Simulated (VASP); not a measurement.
OSZICAR of a VASP run on Ca (fcc):

File OSZICAR:
```
       N       E                     dE             d eps       ncg     rms          rms(c)
DAV:   1     0.981195174101E+02    0.98120E+02   -0.85407E+03  1384   0.151E+04
DAV:   2    -0.110683831456E+02   -0.10919E+03   -0.10613E+03  1236   0.615E+02
DAV:   3    -0.185058086229E+02   -0.74374E+01   -0.73621E+01  1899   0.118E+02
DAV:   4    -0.196199477154E+02   -0.11141E+01   -0.11028E+01  1426   0.344E+01
DAV:   5    -0.201717512988E+02   -0.55180E+00   -0.54230E+00  1839   0.275E+01    0.767E+00
DAV:   6    -0.922931237919E+00    0.19249E+02   -0.16689E+01  1572   0.257E+01    0.465E+00
DAV:   7    -0.256432925923E+01   -0.16414E+01   -0.40574E+00  1634   0.227E+01    0.454E+00
DAV:   8    -0.241075149186E+01    0.15358E+00   -0.12693E-01  1187   0.540E+00    0.449E+00
DAV:   9    -0.241045595285E+01    0.29554E-03   -0.33734E-02  1334   0.288E+00    0.449E+00
DAV:  10    -0.259594397298E+01   -0.18549E+00   -0.20388E-01  1028   0.724E+00    0.376E+00
DAV:  11    -0.234389424142E+01    0.25205E+00   -0.51562E-01  1399   0.945E+00    0.108E+00
DAV:  12    -0.235751494694E+01   -0.13621E-01   -0.12432E-01  1031   0.459E+00    0.108E+00
DAV:  13    -0.231593111123E+01    0.41584E-01   -0.42068E-02  1030   0.321E+00    0.571E-01
DAV:  14    -0.233498336568E+01   -0.19052E-01   -0.21221E-02  1418   0.150E+00    0.174E-01
DAV:  15    -0.233610437630E+01   -0.11210E-02   -0.16239E-02  1569   0.120E+00    0.115E-01
DAV:  16    -0.233896687601E+01   -0.28625E-02   -0.21049E-03  1214   0.733E-01    0.163E-01
DAV:  17    -0.233992785573E+01   -0.96098E-03   -0.33196E-03  1534   0.429E-01    0.712E-02
DAV:  18    -0.234004264383E+01   -0.11479E-03   -0.13445E-03  1459   0.208E-01    0.148E-01
DAV:  19    -0.233971596552E+01    0.32668E-03   -0.12863E-03  1598   0.232E-01    0.400E-02
DAV:  20    -0.233991526353E+01   -0.19930E-03   -0.52808E-05  1218   0.780E-02    0.332E-02
DAV:  21    -0.233977570206E+01    0.13956E-03   -0.33815E-05  1283   0.627E-02    0.246E-02
DAV:  22    -0.233997485390E+01   -0.19915E-03   -0.38061E-05  1256   0.731E-02    0.191E-02
DAV:  23    -0.234001292273E+01   -0.38069E-04   -0.14627E-05  1351   0.561E-02    0.143E-02
DAV:  24    -0.234005770965E+01   -0.44787E-04   -0.38132E-06  1265   0.234E-02    0.110E-02
DAV:  25    -0.234009728418E+01   -0.39575E-04   -0.12783E-05  1103   0.384E-02    0.464E-03
DAV:  26    -0.234010471551E+01   -0.74313E-05   -0.14702E-06  1370   0.135E-02    0.377E-03
DAV:  27    -0.234010790178E+01   -0.31863E-05   -0.10329E-06  1276   0.127E-02    0.172E-03
DAV:  28    -0.234010807533E+01   -0.17355E-06   -0.31962E-07  1223   0.712E-03    0.886E-04
DAV:  29    -0.234010896098E+01   -0.88565E-06   -0.17502E-07  1199   0.311E-03    0.123E-04
DAV:  30    -0.234010864273E+01    0.31825E-06   -0.13290E-08   558   0.170E-03    0.919E-05
DAV:  31    -0.234010886785E+01   -0.22512E-06   -0.38916E-09   563   0.880E-04    0.732E-05
DAV:  32    -0.234010877242E+01    0.95423E-07   -0.28629E-09   561   0.753E-04
   1 F= -.23401088E+01 E0= -.23395302E+01  d E =-.173559E-02
```

**Question.** Which electronic solver shows in the log?

**Answer.** It is blocked Davidson (ALGO = Normal, or the opening steps of other solvers). The INCAR had ALGO = Normal.

**Question.** Can the final energy be trusted as converged?

**Answer.** The run converged. It stopped with EDIFF = 1E-7, NELM = 100 (revTPSS meta-GGA, plane waves, VASP's PBE PAW potentials (set 64)).

The compound is Ca in the fcc structure. This cell is one point of a volume scan, at 1.06 of the reference volume.
